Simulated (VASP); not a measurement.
VASP runs on Rb3Sb2Au3 (space group R-3m) share one base input (LDA (Ceperley-Alder, Perdew-Zunger), plane waves, VASP's LDA PAW potentials (set 64)) and change the settings named in each case.

**INCAR**
```
LREAL=.FALSE.   # projection in real space or not
ISMEAR=-1
LWAVE=.FALSE.
PREC=Accurate
SYSTEM=Rb3Sb2Au3
ALGO=Normal
SIGMA=0.02
EDIFF=1E-6   # SCF stop (eV)
NELM=100   # most electronic steps
LASPH=.TRUE.
LMAXMIX=6   # l cut-off of mixed one-centre charges
ENCUT=300   # plane-wave cut-off (eV)
LCHARG=.FALSE.
ISIF=2   # forces and stress, cell fixed
```

### POSCAR
```
Rb3Sb2Au3
1
    3.2651050000     1.8851090000     7.3098800000
   -3.2651050000     1.8851090000     7.3098800000
    0.0000000000    -3.7702190000     7.3098800000
Rb Sb Au
3 2 3
Direct
  0.5000000000   0.5000000000   0.5000000000
  0.9193770000   0.9193770000   0.9193770000
  0.0806230000   0.0806230000   0.0806230000
  0.2472400000   0.2472400000   0.2472400000
  0.7527600000   0.7527600000   0.7527600000
  0.5000000000   0.0000000000   0.5000000000
  0.5000000000   0.5000000000   0.0000000000
  0.0000000000   0.5000000000   0.5000000000
```

File KPOINTS:
```
Automatic mesh
0
Gamma
3 3 3
0 0 0
```

POTCAR, in this order: Rb_sv Sb Au (LDA.64 set). Program: vasp_std.

| change | E(σ→0) (eV/atom) | pressure (GPa) | largest force (eV/Å) |
|---|---|---|---|
| base run | -3.6678 | -2.64 | 0.404 |
| GGA = PS, POTCAR Rb_sv Sb Au (PBE.64 set) | -3.4012 | -1.18 | 0.204 |
| GGA_COMPAT = .FALSE., LNONCOLLINEAR = .TRUE., LSORBIT = .TRUE., MAGMOM = 0.0 0.0 0.0 0.0 0.0 0.0 0.0 0.0 0.0 0.0 0.0 0.0 0.0 0.0 0.0 0.0 0.0 0.0 0.0 0.0 0.0 0.0 0.0 0.0, program vasp_ncl | -3.7916 | ? | ? |
| KPOINTS 5×5×5 Γ-centred mesh | -3.6708 | -2.69 | 0.350 |

Problem. Some entries are withheld; supply them.

Solution. 
- GGA_COMPAT = .FALSE., LNONCOLLINEAR = .TRUE., LSORBIT = .TRUE., MAGMOM = 0.0 0.0 0.0 0.0 0.0 0.0 0.0 0.0 0.0 0.0 0.0 0.0 0.0 0.0 0.0 0.0 0.0 0.0 0.0 0.0 0.0 0.0 0.0 0.0, program vasp_ncl, pressure (GPa): -2.82
- GGA_COMPAT = .FALSE., LNONCOLLINEAR = .TRUE., LSORBIT = .TRUE., MAGMOM = 0.0 0.0 0.0 0.0 0.0 0.0 0.0 0.0 0.0 0.0 0.0 0.0 0.0 0.0 0.0 0.0 0.0 0.0 0.0 0.0 0.0 0.0 0.0 0.0, program vasp_ncl, largest force (eV/Å): 0.480

Energies of different potentials or functionals have different zeros.  Unless said otherwise, spin-orbit coupling is left out, though it shifts the bands of the heavy elements here. At 300 eV the pressure can carry a Pulay error.

Left out are runs that ran out of time, are held back, or changed the cell or the kind of run, fixed moments of cells without a moment, rows past the twelfth, gaps on odd meshes, pressures of charged cells and columns that move by less than the noise.

The structure comes from a computed database's Rb3Sb2Au3 entry (R-3m); how it stands against other phases isn't given here. The cell was not relaxed at this level, forces remain on its atoms.
